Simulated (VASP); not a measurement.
Level of theory: PBE GGA, VASP's PBE PAW potentials (set 64) (plane waves; VASP 6.6.1).

The input files of a VASP run:

POSCAR:
```
Mg
1.0
  1.6052003711  -2.7802890530   0.0000000000
  1.6052003711   2.7802890530   0.0000000000
  0.0000000000   0.0000000000   5.1135469503
Mg
2
direct
  0.3333330000   0.6666670000   0.2500000000
  0.6666670000   0.3333330000   0.7500000000
```

**INCAR**
```
SYSTEM = Mg
PREC = Accurate
ENCUT = 400
EDIFF = 1E-7
NELM = 100
ALGO = Normal
LREAL = .FALSE.
LASPH = .TRUE.
ISMEAR = 0
SIGMA = 0.05
GGA = PE
LWAVE = .FALSE.
LCHARG = .FALSE.
LORBIT = 11
ICHARG = 11
```

File KPOINTS:
```
k-points along high-symmetry lines
10
Line-mode
Reciprocal
  0.000000   0.000000   0.000000 ! GAMMA
 -0.000000   0.500000   0.000000 ! M

 -0.000000   0.500000   0.000000 ! M
 -0.333333   0.666667   0.000000 ! K

 -0.333333   0.666667   0.000000 ! K
  0.000000   0.000000   0.000000 ! GAMMA

  0.000000   0.000000   0.000000 ! GAMMA
  0.000000   0.000000   0.500000 ! A

  0.000000   0.000000   0.500000 ! A
 -0.000000   0.500000   0.500000 ! L

 -0.000000   0.500000   0.500000 ! L
 -0.333333   0.666667   0.500000 ! H

 -0.333333   0.666667   0.500000 ! H
  0.000000   0.000000   0.500000 ! A

 -0.000000   0.500000   0.500000 ! L
 -0.000000   0.500000   0.000000 ! M

 -0.333333   0.666667   0.500000 ! H
 -0.333333   0.666667   0.000000 ! K
```

POTCAR, in this order: Mg (PBE.64 set). Program: vasp_std. Read from the step before: CHGCAR.

Output of the run:

**OSZICAR**
```
       N       E                     dE             d eps       ncg     rms          rms(c)
DAV:   1     0.373570546085E-01    0.37357E-01   -0.10891E+03  1080   0.371E+02
DAV:   2    -0.234968212318E+01   -0.23870E+01   -0.21927E+01  1476   0.241E+01
DAV:   3    -0.236415512284E+01   -0.14473E-01   -0.14447E-01  1536   0.262E+00
DAV:   4    -0.236419265843E+01   -0.37536E-04   -0.37535E-04  1458   0.110E-01
DAV:   5    -0.236419278629E+01   -0.12786E-06   -0.12790E-06  1560   0.553E-03
DAV:   6    -0.236419278785E+01   -0.15528E-08   -0.16874E-08  1446   0.464E-04
   1 F= -.23641928E+01 E0= -.23631203E+01  d E =-.214506E-02
```

File OUTCAR:
```
 val. band max:        2.2694501428   @ k =  -0.0741   0.5370   0.5000

 cond. band min:       2.2904903139   @ k =  -0.1111   0.2222   0.0000



 k-point     1 :       0.0000    0.0000    0.0000
  band No.  band energies     occupation
      1      -4.2926      2.00000
      2       1.0729      2.00000
      3       1.6012      2.00000
      4      13.4355      0.00000
      5      13.4400      0.00000
      6      13.5166      0.00000

 k-point     2 :       0.0000    0.0556    0.0000
  band No.  band energies     occupation
      1      -4.2323      2.00000
      2       1.1278      2.00000
      3       1.6596      2.00000
      4      12.0216      0.00000
      5      12.6168      0.00000
      6      13.4229      0.00000

 k-point     3 :       0.0000    0.1111    0.0000
  band No.  band energies     occupation
      1      -4.0518      2.00000
      2       1.2925      2.00000
      3       1.8339      2.00000
      4      10.3284      0.00000
      5      11.8579      0.00000
      6      12.6850      0.00000

 k-point     4 :       0.0000    0.1667    0.0000
  band No.  band energies     occupation
      1      -3.7517      2.00000
      2       1.5671      2.00000
      3       2.1207      1.99999
      4       8.6732      0.00000
      5      11.2001      0.00000
      6      11.8780      0.00000

 k-point     5 :       0.0000    0.2222    0.0000
  band No.  band energies     occupation
      1      -3.3332      2.00000
      2       1.9519      2.00000
      3       2.5115      0.00000
      4       7.1053      0.00000
      5      10.6442      0.00000
      6      11.0539      0.00000

 k-point     6 :       0.0000    0.2778    0.0000
  band No.  band energies     occupation
      1      -2.7977      2.00000
      2       2.4470      0.00000
      3       2.9786      0.00000
      4       5.6621      0.00000
      5      10.1839      0.00000
      6      10.1903      0.00000

...
```

The density is held fixed in this step, so its total energy and stress have no physical meaning. The occupations and the printed band edges come from filling the levels at the points of the path alone: the small spacing between the edges is no band gap, and Mg is a metal.

The crystal is elemental Mg in the hcp structure. It was relaxed first, but the resulting c/a ratio of 1.593 is too low for Mg, as can happen when the k-mesh of a metal's relaxation is too coarse. The cell shouldn't be taken as the converged PBE geometry.
